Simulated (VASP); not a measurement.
Calculation: HSE06 screened hybrid, VASP's PBE PAW potentials (set 64) (plane waves; VASP 6.6.1).

Input for VASP

KPOINTS:
```
Automatic mesh
0
Gamma
1 1 1
0 0 0
```

File POSCAR:
```
Ga36MgN36
1
    4.8683178927    -8.4321738171     0.0000000000
    4.8683178927     8.4321738171     0.0000000000
    0.0000000000     0.0000000000    10.5562839806
Ga N Mg
36 36 1
Direct
  0.2220585593   0.1107382981   0.2504963111
  0.1102335683   0.2216262067   0.0025868626
  0.2157055971   0.0979253418   0.7596011966
  0.0884517910   0.2108153003   0.4864206445
  0.2220029637   0.4444312725   0.2504188184
  0.1099007704   0.5564738491   0.0035149797
  0.2157039712   0.4505609394   0.7594743145
  0.1107803746   0.5555516269   0.5007347300
  0.2226273777   0.7779010305   0.2506058965
  0.1098808807   0.8864057498   0.0035781757
  0.2217356116   0.7772849552   0.7512731930
  0.1108846042   0.8885089317   0.5007495547
  0.5574696961   0.1090593742   0.2433019035
  0.4448122354   0.2215224714   0.0026437182
  0.5556847319   0.1107911367   0.7498990069
  0.4558598088   0.2106915733   0.4864834331
  0.5554315651   0.4442424178   0.2505423874
  0.4448325973   0.5564049242   0.0026117000
  0.5682794261   0.4505495949   0.7595776782
  0.4553960053   0.5778296238   0.4864145075
  0.5574040321   0.7814754181   0.2433618158
  0.4433542851   0.8882884071   0.9973729110
  0.5555507587   0.7777023401   0.7499101572
  0.4429645215   0.8879346096   0.5003954556
  0.8850283030   0.1091247082   0.2433192292
  0.7782202569   0.2230665077   0.9973297049
  0.8888169595   0.1108907654   0.7498723339
  0.7783657707   0.2233081826   0.5002972312
  0.8884369761   0.4438391858   0.2505767864
  0.7797190147   0.5563571436   0.0036643728
  0.8889744231   0.4445553285   0.7513187134
  0.7778108231   0.5555488143   0.5008082297
  0.8884465684   0.7778887757   0.2505667340
  0.7782646551   0.8883349107   0.9973709564
  0.8890127377   0.7772992545   0.7514543570
  0.7783125071   0.8879490503   0.5004429737
  0.2246981313   0.1159545101   0.4426874480
  0.1106916554   0.2218833983   0.1910311532
  0.2217223440   0.1100039062   0.9434378530
  0.1155954413   0.2242278953   0.6846076272
  0.2244584174   0.4418174986   0.4425515888
  0.1109601756   0.5553966499   0.1913037799
  0.2217113733   0.4446944278   0.9433983506
  0.1096222534   0.5566300332   0.6884963541
  0.2223463894   0.7777514704   0.4390440029
  0.1109705063   0.8887476556   0.1913671381
  0.2210776896   0.7770608059   0.9387242810
  0.1095904328   0.8858189521   0.6885273767
  0.5614328876   0.1048413992   0.4316881919
  0.4445629212   0.2217798580   0.1910651977
  0.5549244329   0.1115911414   0.9369257299
  0.4422011507   0.2240817382   0.6846621330
  0.5502671780   0.4416200187   0.4427776365
  0.4445449352   0.5558578063   0.1910855471
  0.5562485242   0.4446414836   0.9434804065
  0.4420844440   0.5508723691   0.6846380443
  0.5614587691   0.7894966029   0.4317879764
  0.4429200959   0.8880521486   0.1847629560
  0.5548429637   0.7764005901   0.9369210251
  0.4441872631   0.8885576813   0.6880877076
  0.8768212953   0.1048435627   0.4317291260
  0.7784505037   0.2235075697   0.1847254108
  0.8901974827   0.1116430197   0.9368842662
  0.7778880390   0.2222002273   0.6880325049
  0.8885011053   0.4440150946   0.4390542504
  0.7774374833   0.5553366706   0.1914481502
  0.8893177794   0.4453828084   0.9387398125
  0.7803740078   0.5566791040   0.6885939201
  0.8886203397   0.7776635670   0.4390223856
  0.7783798186   0.8881615634   0.1847732513
  0.8892948608   0.7770124022   0.9388601366
  0.7778644733   0.8885821900   0.6881389435
  0.3333907071   0.3330531588   0.6006203618
```

**INCAR**
```
AEXX=0.25
ALGO=Normal
EDIFF=1E-5
ENCUT=400
GGA=PE
HFSCREEN=0.2
ISIF=0
ISMEAR=0
ISPIN=2
ISYM=0
LASPH=.TRUE.
LCHARG=.FALSE.
LHFCALC=.TRUE.
LMAXMIX=4
LORBIT=10
LREAL=Auto
LWAVE=.FALSE.
MAGMOM=73*0.0137
NELECT=289.0
NELM=50
NELMIN=4
NUPDOWN=1
PREC=Normal
PRECFOCK=Fast
SIGMA=0.05
SYSTEM=Ga36MgN36
```

POTCAR, in this order: Ga N Mg (PBE.64 set). Program: vasp_gam. Read from the step before: WAVECAR.

The cell is charged, with a uniform compensating background. The supercell is sampled at Γ alone, which is coarse: total energies, pressure and levels can be off, energies of defects by several tenths of an eV.

Problem. What does the run give for the energy per atom (σ→0)?

Solution. 
- energy per atom (σ→0) = -701.5 kJ/mol of atoms

### OSZICAR
```
...
DAV:   5    -0.530720456686E+03    0.59653E-02   -0.38910E-03   848   0.115E-01    0.120E+00
DAV:   6    -0.530718273717E+03    0.21830E-02   -0.86070E-04   824   0.683E-02    0.666E-01
DAV:   7    -0.530717537168E+03    0.73655E-03   -0.34209E-04   824   0.456E-02    0.369E-01
DAV:   8    -0.530717298468E+03    0.23870E-03   -0.10091E-04   832   0.252E-02    0.205E-01
DAV:   9    -0.530717223389E+03    0.75080E-04   -0.37444E-05   624   0.148E-02    0.113E-01
DAV:  10    -0.530717202816E+03    0.20573E-04   -0.14667E-05   450   0.924E-03    0.618E-02
DAV:  11    -0.530717198675E+03    0.41409E-05   -0.57858E-06   418   0.467E-03
   1 F= -.53071720E+03 E0= -.53071720E+03  d E =-.172328E-15  mag=     1.0000
```

The cell is a supercell with a defect, built from GaN (wurtzite): Mg_i, charge +1. The cell's shape comes from a PBE relaxation.
